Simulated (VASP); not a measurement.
Given:

```yaml
crystal:
  lattice:
    - [3.50357, 0.00000, 0.00000]
    - [0.00000, 3.50357, 0.00000]
    - [0.00000, 0.00000, 3.50357]
  atoms:
    - { symbol: Si, position: [0.00000, 0.00000, 0.00000] }
    - { symbol: Ni, position: [0.00000, 0.50000, 0.50000] }
    - { symbol: Ni, position: [0.50000, 0.00000, 0.50000] }
    - { symbol: Ni, position: [0.50000, 0.50000, 0.00000] }
```

Computed with PBE GGA, VASP's PBE PAW potentials (set 64) (plane waves; VASP). Numerical set-up: 480 eV cut-off, 12×12×12 Γ-centred mesh, first-order Methfessel-Paxton smearing of 0.10 eV, potentials Si Ni.

Each row applies one change to this cell, which was relaxed at other settings and keeps the small stress of the first row; at a fixed cut-off the stress holds a Pulay part, so it need not integrate to ΔE exactly. Stress is in GPa, positive when the cell is compressed.

```json
[
 {"change": "none", "ΔE (meV/atom)": "0.0", "σxx": "0.47", "σyy": "0.47", "σzz": "0.47", "largest shear component, with its sign (GPa)": "0.00", "largest force (eV/Å)": "0.000"},
 {"change": "biaxial strain of +0.5 % in the xy plane", "ΔE (meV/atom)": "0.5", "σxx": "-1.85", "σyy": "-1.85", "σzz": "-1.14", "largest shear component, with its sign (GPa)": "0.00", "largest force (eV/Å)": "0.000"},
 {"change": "biaxial strain of -0.5 % in the xy plane", "ΔE (meV/atom)": "1.1", "σxx": "2.92", "σyy": "2.92", "σzz": "2.16", "largest shear component, with its sign (GPa)": "0.00", "largest force (eV/Å)": "0.000"},
 {"change": "biaxial strain of +1.0 % in the xy plane", "ΔE (meV/atom)": "2.4", "σxx": "-4.03", "σyy": "-4.03", "σzz": "-2.67", "largest shear component, with its sign (GPa)": "0.00", "largest force (eV/Å)": "0.000"},
 {"change": "biaxial strain of -1.0 % in the xy plane", "ΔE (meV/atom)": "4.0", "σxx": "5.50", "σyy": "5.50", "σzz": "3.92", "largest shear component, with its sign (GPa)": "0.00", "largest force (eV/Å)": "0.000"},
 {"change": "biaxial strain of +1.5 % in the xy plane", "ΔE (meV/atom)": "5.9", "σxx": "-6.10", "σyy": "-6.10", "σzz": "-4.13", "largest shear component, with its sign (GPa)": "0.00", "largest force (eV/Å)": "0.000"},
 {"change": "biaxial strain of -1.5 % in the xy plane", "ΔE (meV/atom)": "8.5", "σxx": "8.26", "σyy": "8.26", "σzz": "5.78", "largest shear component, with its sign (GPa)": "0.00", "largest force (eV/Å)": "0.000"},
 {"change": "biaxial strain of +2.0 % in the xy plane", "ΔE (meV/atom)": "10.7", "σxx": "-8.05", "σyy": "-8.05", "σzz": "-5.52", "largest shear component, with its sign (GPa)": "0.00", "largest force (eV/Å)": "0.000"},
 {"change": "biaxial strain of -2.0 % in the xy plane", "ΔE (meV/atom)": "14.9", "σxx": "11.17", "σyy": "11.17", "σzz": "7.73", "largest shear component, with its sign (GPa)": "0.00", "largest force (eV/Å)": "0.000"},
 {"change": "biaxial strain of +2.5 % in the xy plane", "ΔE (meV/atom)": "16.8", "σxx": "-9.90", "σyy": "-9.90", "σzz": "-6.84", "largest shear component, with its sign (GPa)": "0.00", "largest force (eV/Å)": "0.000"},
 {"change": "biaxial strain of -2.5 % in the xy plane", "ΔE (meV/atom)": "23.2", "σxx": "14.25", "σyy": "14.25", "σzz": "9.75", "largest shear component, with its sign (GPa)": "0.00", "largest force (eV/Å)": "0.000"},
 {"change": "biaxial strain of +3.0 % in the xy plane", "ΔE (meV/atom)": "24.2", "σxx": "-11.63", "σyy": "-11.63", "σzz": "-8.09", "largest shear component, with its sign (GPa)": "0.00", "largest force (eV/Å)": "0.000"},
 {"change": "biaxial strain of -3.0 % in the xy plane", "ΔE (meV/atom)": "33.6", "σxx": "17.50", "σyy": "17.50", "σzz": "11.87", "largest shear component, with its sign (GPa)": "0.00", "largest force (eV/Å)": "0.000"}
]
```

Failed runs are left out, and for metals the shear rows, which the mesh's noise covers.

The compound is Ni3Si in the L1_2 structure. The run is not spin-polarised, so no magnetic state was tried.
